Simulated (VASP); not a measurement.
## W(100) in VASP

Wanted: what it costs to take an electron out of W(100), held as cut.

Calculated with VASP 6.6.1; PBE; plane waves and PAW (W).

## 1. The structure

The cell holds 7 atoms: 7 W. Cell: a = 3.160 Å, b = 3.160 Å, c = 27.480 Å, α = 90.0°, β = 90.0°, γ = 90.0°. Vacuum lies along c.

## 2. Vacuum level and density of states

A static run writes the electrostatic potential without exchange and correlation (LVHAR), which is flat in the vacuum and gives the level to count from. The dipole correction cancels the field that unlike faces would set up across the vacuum.

Input file INCAR:

```
SYSTEM = W
PREC = Normal
ENCUT = 300
EDIFF = 1E-06
NELM = 120
ISMEAR = -1
SIGMA = 0.1
LREAL = .FALSE.
ALGO = Fast
GGA = PE
NBANDS = 39
LASPH = .TRUE.
LORBIT = 11
LWAVE = .FALSE.
LCHARG = .TRUE.
IDIPOL = 3
LDIPOL = .TRUE.
DIPOL = 0.5 0.5 0.5
LVHAR = .TRUE.
LVACPOTAV = .TRUE.
LELF = .TRUE.
NEDOS = 1500
```

Input file POSCAR:

```
W
1.0
    3.1600000000      0.0000000000      0.0000000000
    0.0000000000      3.1600000000      0.0000000000
    0.0000000000      0.0000000000     27.4800000000
W
7
Direct
    0.0000000000      0.0000000000      0.3275109170
    0.5000000000      0.5000000000      0.3850072780
    0.0000000000      0.0000000000      0.4425036390
    0.5000000000      0.5000000000      0.5000000000
    0.0000000000      0.0000000000      0.5574963610
    0.5000000000      0.5000000000      0.6149927220
    0.0000000000      0.0000000000      0.6724890830
```

Input file KPOINTS:

```
Automatic mesh
0
Gamma
13 13 1
0 0 0
```

PAW data sets: W (PBE family, release 64).

The run is started by

```sh
$ mpirun -np 2 vasp_std
```

Log:

```text
[banner, memory and clock lines left out]
running    2 mpi-ranks, on    1 nodes
 distrk:  each k-point on    2 cores,    1 groups
 distr:  one band on    1 cores,    2 groups

 POSCAR found type information on POSCAR W
 POSCAR found :  1 types and       7 ions
 LDA part: xc-table for (Slater+PW92), standard interpolation
|                                                                             |
|           W    W    AA    RRRRR   N    N  II  N    N   GGGG   !!!           |
|           W    W   A  A   R    R  NN   N  II  NN   N  G    G  !!!           |
|           W    W  A    A  R    R  N N  N  II  N N  N  G       !!!           |
|           W WW W  AAAAAA  RRRRR   N  N N  II  N  N N  G  GGG   !            |
|           WW  WW  A    A  R   R   N   NN  II  N   NN  G    G                |
|           W    W  A    A  R    R  N    N  II  N    N   GGGG   !!!           |
|                                                                             |
|     The number of bands has been changed from the values supplied in        |
|     The orbitals not found in the WAVECAR file will be initialized with     |
|     random numbers, which is usually adequate. For correlated               |
|     calculations, however, you should redo the groundstate calculation.     |
|     I found NBANDS = 39. Now, NBANDS = 40.                                  |
|                                                                             |

 POSCAR, INCAR and KPOINTS ok, starting setup
 FFT: planning ... GRIDC
 FFT: planning ... GRID_SOFT
 FFT: planning ... GRID
 WAVECAR not read
 entering main loop
       N       E                     dE             d eps       ncg     rms          rms(c)
DAV:   1     0.119578231046E+03    0.11958E+03   -0.11579E+04  2256   0.542E+02
DAV:   2    -0.761691188512E+02   -0.19575E+03   -0.18024E+03  3056   0.163E+02
DAV:   3    -0.920731636475E+02   -0.15904E+02   -0.14994E+02  2816   0.433E+01
DAV:   4    -0.926141918009E+02   -0.54103E+00   -0.52991E+00  3112   0.815E+00
DAV:   5    -0.926304449076E+02   -0.16253E-01   -0.16225E-01  3128   0.130E+00    0.537E+01
RMM:   6    -0.984499786284E+02   -0.58195E+01   -0.19233E+01  2787   0.120E+01    0.266E+01
RMM:   7    -0.166599654952E+03   -0.68150E+02   -0.69693E+01  3671   0.190E+01    0.331E+01
RMM:   8    -0.937218395432E+02    0.72878E+02   -0.51520E+01  3010   0.173E+01    0.196E+01
RMM:   9    -0.870094158407E+02    0.67124E+01   -0.55675E+00  2351   0.846E+00    0.935E+00
RMM:  10    -0.860906380351E+02    0.91878E+00   -0.20813E+00  2557   0.401E+00    0.510E+00
RMM:  11    -0.860873856069E+02    0.32524E-02   -0.32485E-01  2990   0.187E+00    0.485E+00
RMM:  12    -0.860844820684E+02    0.29035E-02   -0.53347E-02  2958   0.698E-01    0.417E+00
RMM:  13    -0.859879379763E+02    0.96544E-01   -0.46949E-02  2703   0.623E-01    0.284E+00
RMM:  14    -0.858814340394E+02    0.10650E+00   -0.15386E-01  3316   0.102E+00    0.107E+00
RMM:  15    -0.858725799146E+02    0.88541E-02   -0.15021E-02  2919   0.409E-01    0.742E-01
RMM:  16    -0.858716892380E+02    0.89068E-03   -0.17745E-02  2750   0.400E-01    0.121E+00
RMM:  17    -0.858701757801E+02    0.15135E-02   -0.41274E-03  2626   0.256E-01    0.331E-01
RMM:  18    -0.858702038417E+02   -0.28062E-04   -0.20849E-03  2730   0.124E-01    0.121E-01
RMM:  19    -0.858701983007E+02    0.55410E-05   -0.41439E-04  2582   0.808E-02    0.144E-01
RMM:  20    -0.858702651281E+02   -0.66827E-04   -0.12823E-04  2822   0.356E-02    0.889E-02
RMM:  21    -0.858702535980E+02    0.11530E-04   -0.52235E-05  2838   0.220E-02    0.480E-02
RMM:  22    -0.858702996405E+02   -0.46043E-04   -0.47534E-05  2858   0.184E-02    0.199E-02
RMM:  23    -0.858703138333E+02   -0.14193E-04   -0.93792E-06  2658   0.119E-02    0.768E-03
RMM:  24    -0.858703292290E+02   -0.15396E-04   -0.37671E-06  2347   0.466E-03    0.471E-03
RMM:  25    -0.858703398782E+02   -0.10649E-04   -0.19803E-06  2031   0.304E-03    0.296E-03
RMM:  26    -0.858703431252E+02   -0.32470E-05   -0.73300E-07  1754   0.216E-03    0.211E-03
RMM:  27    -0.858703452471E+02   -0.21219E-05   -0.48021E-07  1790   0.153E-03    0.117E-03
RMM:  28    -0.858703463011E+02   -0.10541E-05   -0.15643E-07  1203   0.924E-04    0.811E-04
RMM:  29    -0.858703477412E+02   -0.14401E-05   -0.68889E-08  1052   0.819E-04    0.341E-04
RMM:  30    -0.858703478661E+02   -0.12490E-06   -0.19611E-08   732   0.674E-04
|                                                                             |
|           W    W    AA    RRRRR   N    N  II  N    N   GGGG   !!!           |
|           W    W   A  A   R    R  NN   N  II  NN   N  G    G  !!!           |
|           W    W  A    A  R    R  N N  N  II  N N  N  G       !!!           |
|           W WW W  AAAAAA  RRRRR   N  N N  II  N  N N  G  GGG   !            |
|           WW  WW  A    A  R   R   N   NN  II  N   NN  G    G                |
|           W    W  A    A  R    R  N    N  II  N    N   GGGG   !!!           |
|                                                                             |
|     Did not find any points to average over, which means that no vacuum     |
|     field-free region was found. Please increase the size of  your cell     |
|     in the dimension of the dipole correction to obtain accurate            |
|     workfunction values.                                                    |
|                                                                             |

   1 F= -.85870348E+02 E0= -.85762265E+02  d E =-.216166E+00
```

It took 56 s on 2 MPI ranks of AMD EPYC 9R45, shared host; peak memory 0.32 GiB; 1.8 min of CPU time.

Lines that name or quote the potential files are left out of all logs, and their timing lines are given in words.

Parts of OUTCAR (step 2):

```text
ion  position               nearest neighbor table
   1  0.000  0.000  0.328-   2 2.74   2 2.74   2 2.74   2 2.74   3 3.16
   2  0.500  0.500  0.385-   3 2.74   3 2.74   3 2.74   3 2.74   1 2.74   1 2.74   1 2.74   1 2.74
                             4 3.16
   3  0.000  0.000  0.443-   2 2.74   4 2.74   2 2.74   4 2.74   2 2.74   4 2.74   2 2.74   4 2.74
                             5 3.16   1 3.16
   4  0.500  0.500  0.500-   3 2.74   5 2.74   3 2.74   5 2.74   3 2.74   5 2.74   3 2.74   5 2.74
                             2 3.16   6 3.16
   5  0.000  0.000  0.557-   4 2.74   6 2.74   4 2.74   6 2.74   4 2.74   6 2.74   4 2.74   6 2.74
                             3 3.16   7 3.16
   6  0.500  0.500  0.615-   5 2.74   5 2.74   5 2.74   5 2.74   7 2.74   7 2.74   7 2.74   7 2.74
                             4 3.16
   7  0.000  0.000  0.672-   6 2.74   6 2.74   6 2.74   6 2.74   5 3.16

  LATTYP: Found a simple tetragonal cell.
 ALAT       =     3.1600000000
 C/A-ratio  =     8.6962025316

 Subroutine GETGRP returns: Found 16 space group operations
 (whereof 16 operations were pure point group operations)

The static configuration has the point symmetry D_4h.

 Found     28 irreducible k-points:

   k-points           NKPTS =     28   k-points in BZ     NKDIM =     28   number of bands    NBANDS=     40

   dimension x,y,z NGX =    14 NGY =   14 NGZ =  120
   dimension x,y,z NGXF=    28 NGYF=   28 NGZF=  240

   ENCUT  =  300.0 eV  22.05 Ry    4.70 a.u.   4.46  4.46 38.81*2*pi/ulx,y,z

   NELECT =      42.0000    total number of electrons

 k-points in reciprocal lattice and weights: Automatic mesh
   0.00000000  0.00000000  0.00000000       0.006
   0.07692308  0.00000000  0.00000000       0.024
   0.15384615  0.00000000  0.00000000       0.024
   0.23076923  0.00000000  0.00000000       0.024
   0.30769231  0.00000000  0.00000000       0.024
   0.38461538  0.00000000  0.00000000       0.024
   0.46153846  0.00000000  0.00000000       0.024
   0.07692308  0.07692308  0.00000000       0.024
   0.15384615  0.07692308  0.00000000       0.047
[...]
0.46153846  0.38461538  0.00000000       0.047
   0.46153846  0.46153846  0.00000000       0.024

 dipolmoment           0.000000      0.000000     -0.000000 electrons x Angstroem

 average (electrostatic) potential at core
       1 -44.9655       2 -44.8944       3 -45.0422       4 -44.8836       5 -45.0422
       6 -44.8944       7 -44.9655

 E-fermi :   0.6819

 k-point     1 :       0.0000    0.0000    0.0000
  band No.  band energies     occupation
    ...
     20       0.3674      1.91744
     21       0.3682      1.91680
     22       0.4187      1.86586
     23       0.6958      0.93093
     24       0.6958      0.93093
     25       1.3433      0.00268
     26       1.3436      0.00267
     27       1.8045      0.00003
     28       1.8045      0.00003
     29       2.4438      0.00000
    ...

 k-point     2 :       0.0769    0.0000    0.0000
  band No.  band energies     occupation
    ...
     19       0.1130      1.99326
     20       0.3097      1.95279
     21       0.4479      1.82437
     22       0.4671      1.79098
     23       0.6534      1.14187
     24       1.0228      0.06405
     25       1.4200      0.00125
     26       1.4374      0.00105
     27       1.6839      0.00009
     28       1.8525      0.00002
    ...

 k-point     3 :       0.1538    0.0000    0.0000
  band No.  band energies     occupation
    ...
     19      -0.0030      1.99788
     20       0.4355      1.84319
     21       0.5246      1.65660
     22       0.7669      0.59911
     23       0.7808      0.54239
     24       1.4766      0.00071
     25       1.4796      0.00069
     26       1.5845      0.00024
     27       1.7301      0.00006
     28       2.0499      0.00000
    ...

  Total       -7.4065848     -7.4065848     -5.1670296      0.0000000      0.0000000     -0.0000000
  in kB      -43.2451780    -43.2451780    -30.1689809      0.0000000      0.0000000     -0.0000000
  external PRESSURE =     -38.8864456 kB  Pullay stress =       0.0000000 kB

  energy-cutoff  :      300.00
  volume of cell :      274.40
      direct lattice vectors                 reciprocal lattice vectors
     3.160000000  0.000000000  0.000000000     0.316455696  0.000000000  0.000000000
     0.000000000  3.160000000  0.000000000     0.000000000  0.316455696  0.000000000
     0.000000000  0.000000000 27.480000000     0.000000000  0.000000000  0.036390102

 POSITION                                       TOTAL-FORCE (eV/Angst)
 -----------------------------------------------------------------------------------
      0.00000      0.00000      9.00000        -0.000000     -0.000000      1.633482
      1.58000      1.58000     10.58000         0.000000     -0.000000     -1.710313
      0.00000      0.00000     12.16000        -0.000000     -0.000000      0.004192
      1.58000      1.58000     13.74000         0.000000      0.000000      0.000000
      0.00000      0.00000     15.32000         0.000000     -0.000000     -0.004192
      1.58000      1.58000     16.90000         0.000000      0.000000      1.710313
      0.00000      0.00000     18.48000         0.000000      0.000000     -1.633482
 -----------------------------------------------------------------------------------
    total drift:                                0.000000      0.000000     -0.000000

  FREE ENERGIE OF THE ION-ELECTRON SYSTEM (eV)
  ---------------------------------------------------
  free  energy   TOTEN  =       -85.8703478661 eV

  energy  without entropy=      -85.6541823224  energy(sigma->0) =      -85.76226509

 vacuum level on the upper side and lower side of the slab         4.902         4.902

 total charge
# of ion       s       p       d       tot
------------------------------------------
    1        0.634   0.384   4.051   5.070
    2        0.686   0.689   4.222   5.597
    3        0.682   0.719   4.222   5.623
    4        0.677   0.721   4.254   5.651
    5        0.682   0.719   4.222   5.623
    6        0.686   0.689   4.222   5.597
    7        0.634   0.384   4.051   5.070
--------------------------------------------------
tot          4.680   4.306  29.244  38.230

[... 3 further parts left out ...]
```

The data set W keeps the semicore shell frozen, which is cheaper and a little less accurate.

Numbers from this step:

- electronic cycles: 30
- electrons: 42
- free energy (TOTEN): -85.8703 eV
- energy at zero smearing: -85.7623 eV
- Fermi energy: 0.6819 eV
- metallic: yes
- DOS at the Fermi level: 6.646 states/eV/cell
- dipole moment: 0, 0, 0 e·Å
- vacuum levels: 4.902, 4.902 eV
- work functions of the upper and lower face: 4.220, 4.220 eV

The density of states has structure finer than the step of the table below, so its rows give means over 1 eV, whole bins alone (the curve runs from -10.1 to 7.93 eV). Peaks (eV: height): total -3.0: 10.0, -2.1: 9.73, 1.6: 9.55, 3.2: 10.9; W s -7.1: 0.640, -5.9: 1.32, -4.9: 1.22, -4.1: 1.08; W p -4.1: 0.635, -1.9: 1.33, 3.6: 0.455; W d -3.0: 8.56, -0.4: 5.88, 1.9: 7.75, 3.1: 9.99.

Means over bins of 0.062 eV. Density of states against energy, zero at the Fermi level; means over each step; values in states/eV/cell:

| energy (eV) | total | W s | W p | W d |
| --- | --- | --- | --- | --- |
| -9 | 0.183 | 0.150 | 0.00734 | 8.5e-4 |
| -8 | 0.479 | 0.361 | 0.0399 | 0.0124 |
| -7 | 0.806 | 0.530 | 0.0969 | 0.0753 |
| -6 | 2.70 | 1.13 | 0.255 | 1.06 |
| -5 | 4.99 | 1.12 | 0.422 | 3.02 |
| -4 | 5.99 | 0.784 | 0.513 | 4.09 |
| -3 | 8.41 | 0.149 | 0.743 | 7.09 |
| -2 | 9.03 | 0.225 | 1.17 | 6.94 |
| -1 | 5.66 | 0.128 | 0.745 | 4.14 |
| 0 | 6.33 | 0.141 | 0.550 | 4.66 |
| 1 | 6.98 | 0.152 | 0.548 | 5.22 |
| 2 | 8.70 | 0.142 | 0.485 | 7.25 |
| 3 | 9.25 | 0.150 | 0.263 | 8.40 |
| 4 | 5.94 | 0.244 | 0.413 | 4.57 |
| 5 | 2.65 | 0.134 | 0.271 | 1.62 |
| 6 | 1.10 | 0.0908 | 0.158 | 0.540 |
| 7 | 0.427 | 0.0772 | 0.0681 | 0.174 |

The planar average of the electrostatic potential oscillates, so the rows of the table below give means over windows of 1.6 Å about each position, cut where the curve ends. Its maxima inside the range that stand out by 2 % of the span (Å: eV): 9.7: -6.67, 11.3: -7.27, 12.9: -7.16, 14.5: -7.16, 16.1: -7.27, 17.7: -6.67. Its minima: 9.0: -7.81, 10.6: -8.46, 12.1: -8.52, 13.7: -8.42, 15.3: -8.52, 16.8: -8.46, 18.4: -7.81.

Zero at the Fermi level. Planar average of the electrostatic potential against height; means over each step:

| height (Å) | planar average of the electrostatic potential (eV) |
| --- | --- |
| 0.80 | 4.22 |
| 2.40 | 4.22 |
| 4.00 | 4.22 |
| 5.60 | 4.19 |
| 7.20 | 2.93 |
| 8.80 | -5.74 |
| 10.40 | -7.58 |
| 12.00 | -7.82 |
| 13.60 | -7.73 |
| 15.20 | -7.81 |
| 16.80 | -7.69 |
| 18.40 | -6.61 |
| 20.00 | 1.92 |
| 21.60 | 4.15 |
| 23.20 | 4.22 |
| 24.80 | 4.22 |
| 26.40 | 4.22 |

Density of states in the PAW spheres, an atom over height of the layer and energy from the Fermi level.

Ten even steps from '0' (0.03 states/eV) to '9' (1.92 states/eV), each cell a mean:
```
5121215
8221228
9312139
6312136
3333333
4455544
5676765
5665665
5755575
3778773
2444442
3532353
3443443
1444441
1344431
0233320
0223220
0111110
0000000
0000000
0000000
0000000
```
Columns: height of the layer (Å) from 9 to 18.5; rows upwards: energy from the Fermi level (eV) from -7.9 to 0.5.

Force by atom:

| atom | x (eV/Å) | y (eV/Å) | z (eV/Å) | size |
| --- | --- | --- | --- | --- |
| W1 | 0.00 | 0.00 | 1.63 | 1.63 |
| W2 | 0.00 | 0.00 | -1.71 | 1.71 |
| W3 | 0.00 | 0.00 | 0.00 | 0.00 |
| W4 | 0.00 | 0.00 | 0.00 | 0.00 |
| W5 | 0.00 | 0.00 | 0.00 | 0.00 |
| W6 | 0.00 | 0.00 | 1.71 | 1.71 |
| W7 | 0.00 | 0.00 | -1.63 | 1.63 |

Valence density in the ca plane at fractional y = 0.000, with atoms of W within 0.2 Å of it. It is the smooth field of the valence electrons, not physical close to the nuclei.

Ten even steps from '0' (0.00 e/Å³) to '9' (0.91 e/Å³), each cell a mean:
```
01478654323577753333577643234578731000000000
01355554333455543333555543334555421000000000
00123333323333333333333333233333210000000000
00112232222332233223322332223322110000000000
00122333223333333223333332223332210000000000
01234443333444443333444433333444310000000000
01367654333566653333566643334567621000000000
01489644323478743233578643234579731000000000
```
Columns run along c (16.0 Å, from fractional 0.27 to 0.85 of the cell), rows up along a (3.2 Å). Atoms in or near the plane, at fractional coordinates: W at (0.33, 0.00), W at (0.44, 0.00), W at (0.56, 0.00), W at (0.67, 0.00).

Electrostatic potential energy in the ca plane at fractional y = 0.000, with atoms of W within 0.2 Å of it. With pseudopotentials it is smooth inside the atoms' cores, unlike the true potential.

Values in eV, 5 rows by 16 columns, each cell a mean:
```
 -5 -25 -14  -1 -22 -19  -1 -19 -22  -1 -14 -25  -5   4   5   5
  1  -8  -3   1  -7  -5   1  -5  -7   1  -3  -8   1   4   5   5
  3   0   1   1   0   1   1   1   0   1   1   0   3   5   5   5
 -1 -13  -6   0 -12  -9   1  -9 -12   0  -6 -13  -1   4   5   5
 -6 -27 -17  -2 -25 -22  -1 -22 -25  -2 -17 -27  -6   4   5   5
```
Columns run along c (16.0 Å, from fractional 0.27 to 0.85 of the cell; values clipped at the 3rd and 97th percentile), rows up along a (3.2 Å). Atoms in or near the plane, at fractional coordinates: W at (0.33, 0.00), W at (0.44, 0.00), W at (0.56, 0.00), W at (0.67, 0.00).

ELF in the ca plane at fractional y = 0.000, with atoms of W within 0.2 Å of it. It is the smooth field of the valence electrons, not physical close to the nuclei.

Ten even steps from '0' (0.00) to '9' (0.53), each cell a mean:
```
11100014784200014873100024863000111110000100
23321146997520247996410257986311333221000000
45544468999753479999643589998644555431100000
56777888889987899889987899789887776532100000
56665678889865689999855799888765666432100000
34432357998631258997521368997422344321000000
22210025885310035885200136874200122211000000
11100002673100002762000014762000011110000000
```
Columns run along c (16.0 Å, from fractional 0.27 to 0.85 of the cell), rows up along a (3.2 Å). Atoms in or near the plane, at fractional coordinates: W at (0.33, 0.00), W at (0.44, 0.00), W at (0.56, 0.00), W at (0.67, 0.00).

The map of layer states is cut here 0.5 eV above the Fermi level, so it leaves out the states above that.

The vacuum level lies 4.22 eV above the Fermi level at the upper face; both faces agree, as the slab has next to no dipole.

The program found no field-free point at its default tolerance, but its printed level agrees with the flat part of the planar average.

On this mesh the fine structure of the density of states is sampling noise, and high empty states may be cut by the number of bands.

## 3. Putting the energies together

This step: slab, PBE; plane waves and PAW (VASP 6.6.1).

Derived from the runs above.

## 4. Results

```yaml
work_function_of_the_clean_slab: 4.22 eV
```

What this shows: The work function is 4.22 eV at both faces. Spin-orbit coupling is left out, which matters for the heavy elements here. No atom was relaxed. The cell in the plane was kept as given and was not relaxed here.

[Lines on the potential files, build, host, timing and source positions are cut from VASP's logs without a mark.]

[Logs are printed without paths, hosts, clocks, repeated set-up lines and the standing remarks that a program may print on its own settings, such as how far it seeks lower states.]

[Hosts, paths, dates, database ids (printed as entryN), source tags and the programs' standing remarks are cut or masked in the printed files.]

[Runs that stopped without an error message from VASP are left out.]

[In band tables of VASP the shares of atoms and orbitals are scaled to a sum of 1 inside the atoms' spheres.]
